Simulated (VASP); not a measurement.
# MoSeS in VASP: further runs

Runs on MoSeS. Level: r2SCAN+rVV10. Tasks: single point.

Everything below comes from runs of VASP 6.6.1. Logs are shortened: lines on timing, memory, paths and dates and some standing lists are left out, and cuts for length are marked.

### Step 1. The cell of the first run

The cell holds a sheet with vacuum, 3 atoms: a = 3.240 Å, b = 3.240 Å, c = 17.200 Å, α = 90.00°, β = 90.00°, γ = 120.00°.

### Step 2. Single point, r2SCAN+rVV10

POSCAR

```
MoSeS
1.0
    3.2400000000      0.0000000000      0.0000000000
   -1.6200000000      2.8059223083      0.0000000000
    0.0000000000      0.0000000000     17.2000000000
S Mo Se
1 1 1
Direct
    0.6666670000      0.3333330000      0.4069767442
    0.3333330000      0.6666670000      0.4959302326
    0.6666670000      0.3333330000      0.5930232558
```

INCAR.step1

```
SYSTEM = MoSeS
ALGO     = Normal         ! electronic algorithm
DIPOL    = 0.5 0.5 0.499
EDIFF    = 1E-5           ! SCF threshold, eV
ENCUT    = 440            ! plane-wave cutoff, eV
GGA      = PE             ! functional
GGA_COMPAT= .False.      
IDIPOL   = 3            
ISMEAR   = 0              ! smearing method
LASPH    = .True.         ! aspherical terms in the spheres
LCHARG   = .False.        ! write CHGCAR
LDIPOL   = .True.       
LREAL    = .False.        ! projectors in reciprocal space
LWAVE    = .True.         ! write WAVECAR
NBANDS   = 20             ! bands
NELM     = 120            ! most SCF steps
NELMDL   = -8           
PREC     = Accurate       ! precision mode
SIGMA    = 0.03           ! smearing width, eV
```

INCAR.step2

```
SYSTEM = MoSeS
ALGO     = Normal         ! electronic algorithm
BPARAM   = 11.95        
CPARAM   = 0.0093       
DIPOL    = 0.5 0.5 0.499
EDIFF    = 1E-6           ! SCF threshold, eV
ENCUT    = 440            ! plane-wave cutoff, eV
GGA_COMPAT= .False.      
IDIPOL   = 3            
ISIF     = 2              ! what is computed and relaxed
ISMEAR   = 0              ! smearing method
ISTART   = 1            
IVDW_NL  = 2            
LASPH    = .True.         ! aspherical terms in the spheres
LCHARG   = .False.        ! write CHGCAR
LDIPOL   = .True.       
LMIXTAU  = .True.       
LREAL    = .False.        ! projectors in reciprocal space
LUSE_VDW = .True.       
LWAVE    = .False.        ! write WAVECAR
METAGGA  = R2SCAN         ! meta-GGA
NBANDS   = 20             ! bands
NELM     = 120            ! most SCF steps
PREC     = Accurate       ! precision mode
SIGMA    = 0.03           ! smearing width, eV
```

KPOINTS

```
k-points
0
Gamma
  12 12 1
  0 0 0
```

Potentials or basis: VASP PAW PBE potentials, release 64 (S, Mo_sv, Se).

On the command line:

```sh
cat potpaw_PBE.64/S/POTCAR potpaw_PBE.64/Mo_sv/POTCAR potpaw_PBE.64/Se/POTCAR > POTCAR
cp INCAR.step1 INCAR
mpirun -np 1 vasp_std > vasp.out
cp INCAR.step2 INCAR
mpirun -np 1 vasp_std > vasp.out
```

OUTCAR:

```text
SYSTEM = MoSeS
   BPARAM = 11.95
   EDIFF = 1E-6
   ENCUT = 440
   ISIF = 2
   ISMEAR = 0
   ISTART = 1
   IVDW_NL = 2
   LASPH = .True.
   LREAL = .False.
   METAGGA = R2SCAN
   NELM = 120
   PREC = Accurate

 ion  position               nearest neighbor table
   1  0.667  0.333  0.407-   2 2.42   2 2.42   2 2.42
   2  0.333  0.667  0.496-   1 2.42   1 2.42   1 2.42   3 2.51   3 2.51   3 2.51
   3  0.667  0.333  0.593-   2 2.51   2 2.51   2 2.51

  LATTYP: Found a hexagonal cell.
 ALAT       =     3.2400000000
 C/A-ratio  =     5.3086419753

  Lattice vectors:

 A1 = (   3.2400000000,   0.0000000000,   0.0000000000)
 A2 = (  -1.6200000000,   2.8059223083,   0.0000000000)
 A3 = (   0.0000000000,   0.0000000000,  17.2000000000)

Analysis of symmetry for initial positions (statically):
=====================================================================
 Subroutine PRICEL returns:
 Original cell was already a primitive cell.

 Routine SETGRP: Setting up the symmetry group for a
 hexagonal supercell.

 Subroutine GETGRP returns: Found  6 space group operations
 (whereof  6 operations were pure point group operations)
 out of a pool of 24 trial point group operations.

The static configuration has the point symmetry C_3v.

Analysis of symmetry for dynamics (positions and initial velocities):
=====================================================================
 Subroutine PRICEL returns:
 Original cell was already a primitive cell.

 Routine SETGRP: Setting up the symmetry group for a
 hexagonal supercell.

 Subroutine GETGRP returns: Found  6 space group operations
 (whereof  6 operations were pure point group operations)
 out of a pool of 24 trial point group operations.

The dynamic configuration has the point symmetry C_3v.

 Subroutine INISYM returns: Found  6 space group operations
 (whereof  6 operations are pure point group operations),
 and found     1 'primitive' translations

----------------------------------------------------------------------------------------

                                     Primitive cell

  volume of cell :     156.3684

  direct lattice vectors                    reciprocal lattice vectors
     3.240000000  0.000000000  0.000000000     0.308641975  0.178194528  0.000000000
    -1.620000000  2.805922308  0.000000000     0.000000000  0.356389055  0.000000000
     0.000000000  0.000000000 17.200000000     0.000000000  0.000000000  0.058139535

  length of vectors
[... 83 lines left out ...]
   NFREE  =      0    steps in history (QN), initial steepest desc. (CG)
   ISIF   =      2    stress and relaxation
   ISYM   =      2    0-nonsym 1-usesym 2-fastsym
   POTIM  = 0.5000    time-step for ionic-motion
   TEBEG  =    0.0;   TEEND  =   0.0 temperature during run
   PSTRESS=    0.0 pullay stress
   NELECT =      26.0000    total number of electrons
   NUPDOWN=      -1.0000    fix difference up-down
   EMIN   =  10.00;   EMAX   =-10.00  energy-range for DOS
   EFERMI =   0.00;   METHOD = LEGACY
   ISMEAR =     0;   SIGMA  =   0.03  broadening in eV -4-tet -1-fermi 0-gaus
   EFERMI_NEDOS =   21; number of points for ismear=-14 and -15
   IALGO  =     38    algorithm
   IMIX   =      4    mixing-type and parameters
     AMIX     =   0.40;   BMIX     =  1.00
     AMIX_MAG =   1.60;   BMIX_MAG =  1.00
  volume/ion in A,a.u.               =      52.12       351.74
  Fermi-wavevector in a.u.,A,eV,Ry     =   0.900222  1.701173 11.026155  0.810399
  Thomas-Fermi vector in A             =   2.023153
   LORBIT       =      0    0 simple, 1 ext, 2 COOP (PROOUT), +10 PAW based schemes
   METAGGA = R2SCAN    functional components
   LHFCALC =     F    Hartree Fock is set to
   AEXX    =    0.0000 exact exchange contribution
   IVDW_NL    =     2    kernel type
   BPARAM     =11.9500
   IVDW    =     0    specifies the selected vdW correction
   LEPSILON=     F    determine dielectric tensor
   LRPA    =     F    only Hartree local field effects (RPA)
 non-spin polarized calculation
 Gauss-broadening in eV      SIGMA  =   0.03
  energy-cutoff  :      440.00
  volume of cell :      156.37
 maximum number of plane-waves:      3331
 NGX is ok and might be reduce to    24
   NGX = 11   NGY = 11   NGZ = 59

 number of electron      26.0000002 magnetization

 dipolmoment           0.000000      0.000000     -0.034693 electrons x Angstroem

 Free energy of the ion-electron system (eV)
  ---------------------------------------------------
  ext. energy  EPLUGINS =         0.00000000
  ---------------------------------------------------
  free energy    TOTEN  =       -50.24968350 eV

  energy without entropy =      -50.24968350  energy(sigma->0) =      -50.24968350

 E-fermi :  -1.1309     XC(G=0):  -4.6086

 val. band max:       -1.4636799357   @ k =   0.0000   0.0000   0.0000
 cond. band min:       0.1976041048   @ k =   0.3333   0.3333   0.0000
 fundamental gap:      1.6612840406
 Fermi energy:        -1.1308532234

 k-point     1 :       0.0000    0.0000    0.0000
  band No.  band energies     occupation
      1     -64.2209      2.00000
      2     -37.6483      2.00000
      3     -37.4528      2.00000
      4     -37.4528      2.00000
      5     -16.3727      2.00000
      6     -14.9713      2.00000
[... 426 lines left out ...]
     19       6.2691      0.00000
     20       8.5368      0.00000

------------------------ aborting loop because EDIFF is reached ----------------------------------------

 vacuum level on the upper side and lower side of the slab       (xc-potential included)        -0.416         0.256

  FORCE on cell =-STRESS in cart. coord.  units (eV):
  Direction    XX          YY          ZZ          XY          YZ          ZX
  --------------------------------------------------------------------------------------
  -------------------------------------------------------------------------------------
  Total        0.1239181      0.1239181      0.4217875     -0.0000000     -0.0000000      0.0000000
  in kB        1.2696859      1.2696859      4.3217055     -0.0000000     -0.0000000      0.0000000
  external PRESSURE =       2.2870258 kB  Pullay stress =       0.0000000 kB

 VOLUME and BASIS-vectors are now :
 -----------------------------------------------------------------------------
  energy-cutoff  :      440.00
  volume of cell :      156.37
      direct lattice vectors                 reciprocal lattice vectors
     3.240000000  0.000000000  0.000000000     0.308641975  0.178194528  0.000000000
    -1.620000000  2.805922308  0.000000000     0.000000000  0.356389055  0.000000000
     0.000000000  0.000000000 17.200000000     0.000000000  0.000000000  0.058139535

 POSITION                                       TOTAL-FORCE (eV/Angst)
 -----------------------------------------------------------------------------------
      1.62000      0.93531      7.00000        -0.000000      0.000000      0.083341
     -0.00000      1.87062      8.53000         0.000000     -0.000000     -0.448298
      1.62000      0.93531     10.20000         0.000000      0.000000      0.364957
 -----------------------------------------------------------------------------------
    total drift:                                0.001696     -0.000979      0.000173

  FREE ENERGIE OF THE ION-ELECTRON SYSTEM (eV)
  ---------------------------------------------------
  free  energy   TOTEN  =       -50.2496835039 eV

  energy  without entropy=      -50.2496835039  energy(sigma->0) =      -50.24968350

 vacuum level on the upper side and lower side of the slab         3.998         4.693
```

OUTCAR.step1:

```text
SYSTEM = MoSeS
   EDIFF = 1E-5
   ENCUT = 440
   GGA = PE
   ISMEAR = 0
   LASPH = .True.
   LREAL = .False.
   NELM = 120
   NELMDL = -8
   PREC = Accurate
[... 659 lines left out ...]
     -0.00000      1.87062      8.53000        -0.000000     -0.000000     -0.546953
      1.62000      0.93531     10.20000         0.000000      0.000000      0.634981
 -----------------------------------------------------------------------------------
    total drift:                                0.001678     -0.000969      0.000139

  FREE ENERGIE OF THE ION-ELECTRON SYSTEM (eV)
  ---------------------------------------------------
  free  energy   TOTEN  =       -20.8780808663 eV

  energy  without entropy=      -20.8780808663  energy(sigma->0) =      -20.87808087

 vacuum level on the upper side and lower side of the slab         3.857         4.519
```

Run time: 9.9 min. Hardware: 1 thread of Intel Xeon 8259CL, shared host; peak memory 0.54 GiB.

What came out:

```
Free energy            : -50.2497 eV
Largest force          : 0.448 eV/Å
Band gap on the k mesh : 1.66 eV (least direct gap 1.68 eV)
```

Forces on the atoms (eV/Å):
```
S    0.000  0.000  0.083
Mo   0.000  0.000 -0.448
Se   0.000  0.000  0.365
```

Caveat: the PAW data sets were made with another functional, which shifts forces and pressure a little.

### Step 3. Single point, r2SCAN+rVV10

This run uses another cell than the first one.

POSCAR

```
MoSeS
1.0
    3.2367212726      0.0000000000      0.0000000000
   -1.6183606363      2.8030828471      0.0000000000
    0.0000000000      0.0000000000     30.1999999990
S Mo Se
1 1 1
Direct
    0.6666666667      0.3333333333      0.2317243012
    0.3333333333      0.6666666667      0.2821550904
    0.6666666667      0.3333333333      0.3381073634
```

INCAR.step1

```
PREC     = Accurate       # precision mode
ENCUT    = 440            # plane-wave cutoff, eV
ISMEAR   = 0              # smearing method
SIGMA    = 0.03           # smearing width, eV
LREAL    = False          # projectors in reciprocal space
LASPH    = True           # aspherical terms in the spheres
NELM     = 120            # most SCF steps
LDIPOL   = True         
IDIPOL   = 3            
DIPOL    = 0.5 0.5 0.284
NBANDS   = 20             # bands
GGA      = PE             # functional
ALGO     = Normal         # electronic algorithm
EDIFF    = 1E-5           # SCF threshold, eV
LWAVE    = True           # write WAVECAR
LCHARG   = False          # write CHGCAR
GGA_COMPAT= False        
NELMDL   = -8
```

INCAR.step2

```
PREC     = Accurate       # precision mode
ENCUT    = 440            # plane-wave cutoff, eV
EDIFF    = 1E-6           # SCF threshold, eV
ISMEAR   = 0              # smearing method
SIGMA    = 0.03           # smearing width, eV
LREAL    = False          # projectors in reciprocal space
LASPH    = True           # aspherical terms in the spheres
NELM     = 120            # most SCF steps
ALGO     = Normal         # electronic algorithm
ISIF     = 2              # what is computed and relaxed
LWAVE    = False          # write WAVECAR
LCHARG   = True           # write CHGCAR
LDIPOL   = True         
IDIPOL   = 3            
DIPOL    = 0.5 0.5 0.284
METAGGA  = R2SCAN         # meta-GGA
LMIXTAU  = True         
LUSE_VDW = True         
IVDW_NL  = 2            
BPARAM   = 11.95        
CPARAM   = 0.0093       
LELF     = True           # ELF
LVHAR    = True         
LVACPOTAV= True         
NBANDS   = 20             # bands
ISTART   = 1            
GGA_COMPAT= False
```

KPOINTS

```
regular mesh
0
Gamma
  12 12 1
```

Potentials or basis: VASP PAW PBE potentials, release 64 (S, Mo_sv, Se).

On the command line:

```sh
cat potpaw_PBE.64/S/POTCAR potpaw_PBE.64/Mo_sv/POTCAR potpaw_PBE.64/Se/POTCAR > POTCAR
cp INCAR.step1 INCAR
mpirun -np 1 vasp_std > vasp.out
cp INCAR.step2 INCAR
mpirun -np 1 vasp_std > vasp.out
```

Run time: 21 min. Hardware: 1 thread of Intel Xeon 8259CL, shared host; peak memory 0.86 GiB.

The run converged. Its results:

| Property | Result |
| --- | --- |
| Free energy | -50.2521 eV |
| Largest force | 0.072 eV/Å |
| Band gap on the k mesh | 1.68 eV (least direct gap 1.70 eV) |

Forces in eV/Å, atoms in the order of the input:
```
S    0.000  0.000 -0.017
Mo   0.000  0.000 -0.055
Se   0.000  0.000  0.072
```

Levels at points of the mesh, in eV from the valence-band top:
```
           k point  band 9  band 10  band 11  band 12  band 13  band 14  band 15  band 16  band 17  band 18
(0.00, 0.00, 0.00)   -2.65    -2.02    -1.32    -1.32     0.00     3.00     3.00     3.34     3.34     5.32
(0.50, 0.00, 0.00)   -4.11    -3.18    -2.01    -0.87    -0.66     2.24     2.68     4.03     4.47     6.29
```

Caveat: the PAW data sets were made with another functional, which shifts forces and pressure a little.
